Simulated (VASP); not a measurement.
# SnC₂HCl₃: harmonic vibrations of a molecule

SnC₂HCl₃, molecule in box, 7 atoms in the cell. PBE, harmonic vibrations; PAW potentials C, Sn_d, Cl, H (PBE set).

## Input

INCAR.step1:
```
PREC = Accurate ; ENCUT = 400
EDIFF = 1E-8 ; ISMEAR = 0
SIGMA = 0.01 ; ISYM = 0
LREAL = False ; LASPH = True
NELM = 100 ; ALGO = Normal
LWAVE = False ; LCHARG = False
IBRION = 2 ; NSW = 150
ISIF = 2 ; EDIFFG = -0.005
POTIM = 0.5
```

INCAR.step2, as INCAR.step1 but for:
```
- IBRION = 2
- NSW = 150
- ISIF = 2
- EDIFFG = -0.005
- POTIM = 0.5
+ IBRION = 5
+ NFREE = 2
+ POTIM = 0.015
+ NSW = 1
```

KPOINTS:
```
k-points
0
Gamma
  1 1 1
```

POSCAR.step1:
```
SnHC2Cl3
1.0
   14.0000000000      0.0000000000      0.0000000000
    0.0000000000     14.0000000000      0.0000000000
    0.0000000000      0.0000000000     13.0000000000
C Sn Cl H
2 1 3 1
Direct
    0.6222714300      0.4028464300      0.5702000000
    0.5598357100      0.4566892900      0.5438692300
    0.4535857100      0.5481678600      0.4989538500
    0.3242571400      0.4650464300      0.4380384600
    0.5060785700      0.6478678600      0.3708923100
    0.4037357100      0.6406178600      0.6343384600
    0.6776000000      0.3551321400      0.5935307700
```

Commands (each step's output is kept before the next begins):
```
cat potpaw_PBE.64/C/POTCAR potpaw_PBE.64/Sn_d/POTCAR potpaw_PBE.64/Cl/POTCAR potpaw_PBE.64/H/POTCAR > POTCAR
cp INCAR.step1 INCAR
cp POSCAR.step1 POSCAR
mpirun -np 8 vasp_gam > vasp.out
cp CONTCAR POSCAR
cp INCAR.step2 INCAR
mpirun -np 8 vasp_gam > vasp.out
```

## Result

- Vibrations (cm⁻¹; a negative value is imaginary): 3375, 2077, 692, 689, 454, 369, 369, 347, 237, 236, 120, 104, 104, 73, 70
- Zero-point energy (eV): 0.578
- Translations and rotations, which should read zero (cm⁻¹): -7, -3, -1, 2, 6, 7
- Vibrational entropy at 298 K (meV/K): 1.150
- Displaced cells: 42
- Ionic steps, all stages: 71
- Electronic steps, all stages: 1347

VASP 6.6.1 took 3030 s on 8 cores (Intel Xeon Platinum 8488C (Sapphire Rapids)), a shared host.
